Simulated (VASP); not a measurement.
All values below come from PBE GGA, VASP's PBE PAW potentials (set 64) (plane waves; VASP 6.6.1).

Input for VASP

**POSCAR**
```
Mg27Se27
1
    0.0000000000     8.9883025905     8.9883025905
    8.9883025905     0.0000000000     8.9883025905
    8.9883025905     8.9883025905     0.0000000000
Mg Se
27 27
Direct
  0.0000000000   0.0000000000   0.0000000000
  0.0000000000   0.0000000000   0.3333330000
  0.0000000000   0.0000000000   0.6666670000
  0.0000000000   0.3333330000   0.0000000000
  0.0000000000   0.3333330000   0.3333330000
  0.0000000000   0.3333330000   0.6666670000
  0.0000000000   0.6666670000   0.0000000000
  0.0000000000   0.6666670000   0.3333330000
  0.0000000000   0.6666670000   0.6666670000
  0.3333330000   0.0000000000   0.0000000000
  0.3333330000   0.0000000000   0.3333330000
  0.3333330000   0.0000000000   0.6666670000
  0.3333330000   0.3333330000   0.0000000000
  0.3333330000   0.3333330000   0.3333330000
  0.3333330000   0.3333330000   0.6666670000
  0.3333330000   0.6666670000   0.0000000000
  0.3333330000   0.6666670000   0.3333330000
  0.3333330000   0.6666670000   0.6666670000
  0.6666670000   0.0000000000   0.0000000000
  0.6666670000   0.0000000000   0.3333330000
  0.6666670000   0.0000000000   0.6666670000
  0.6666670000   0.3333330000   0.0000000000
  0.6666670000   0.3333330000   0.3333330000
  0.6666670000   0.3333330000   0.6666670000
  0.6666670000   0.6666670000   0.0000000000
  0.6666670000   0.6666670000   0.3333330000
  0.6666670000   0.6666670000   0.6666670000
  0.0833330000   0.0833330000   0.0833330000
  0.0833330000   0.0833330000   0.4166670000
  0.0833330000   0.0833330000   0.7500000000
  0.0833330000   0.4166670000   0.0833330000
  0.0833330000   0.4166670000   0.4166670000
  0.0833330000   0.4166670000   0.7500000000
  0.0833330000   0.7500000000   0.0833330000
  0.0833330000   0.7500000000   0.4166670000
  0.0833330000   0.7500000000   0.7500000000
  0.4166670000   0.0833330000   0.0833330000
  0.4166670000   0.0833330000   0.4166670000
  0.4166670000   0.0833330000   0.7500000000
  0.4166670000   0.4166670000   0.0833330000
  0.4166670000   0.4166670000   0.4166670000
  0.4166670000   0.4166670000   0.7500000000
  0.4166670000   0.7500000000   0.0833330000
  0.4166670000   0.7500000000   0.4166670000
  0.4166670000   0.7500000000   0.7500000000
  0.7500000000   0.0833330000   0.0833330000
  0.7500000000   0.0833330000   0.4166670000
  0.7500000000   0.0833330000   0.7500000000
  0.7500000000   0.4166670000   0.0833330000
  0.7500000000   0.4166670000   0.4166670000
  0.7500000000   0.4166670000   0.7500000000
  0.7500000000   0.7500000000   0.0833330000
  0.7500000000   0.7500000000   0.4166670000
  0.7500000000   0.7500000000   0.7500000000
```

INCAR:
```
# general
SYSTEM  = Mg27Se27
PREC    = Normal
ENCUT   = 400   # plane-wave cut-off (eV)
LREAL   = Auto   # projection in real space or not
LASPH   = T
SYMPREC = 1E-4

# electronic loop
EDIFF   = 1E-5   # SCF stop (eV)
NELM    = 100   # most electronic steps
NELMIN  = 4
ALGO    = Fast   # Davidson, then RMM-DIIS
LMAXMIX = 4   # l cut-off of mixed one-centre charges

# smearing
ISMEAR  = 0   # Gaussian
SIGMA   = 0.05   # width (eV)

# functional
GGA     = PE

# ions
IBRION  = 2   # conjugate gradients
NSW     = 20   # most ionic steps
ISIF    = 2   # forces and stress, cell fixed
EDIFFG  = -0.03   # ionic stop

# output
LWAVE   = T
LCHARG  = F
```

**KPOINTS**
```
Automatic mesh
0
Gamma
1 1 1
0 0 0
```

POTCAR, in this order: Mg Se (PBE.64 set). Program: vasp_gam.

Task: What will the output report for the number of irreducible k-points (NKPTS), largest plane-wave count, number of space-group operations, FFT grid (NGX, NGY, NGZ)?

Result: 
```
Property                                      Result
--------------------------------------  ------------
number of irreducible k-points (NKPTS)             1
largest plane-wave count                       13235
number of space-group operations                  24
FFT grid (NGX, NGY, NGZ)                64 × 64 × 64
```

The cell is a supercell, built from a database entry that may be metastable or hypothetical.
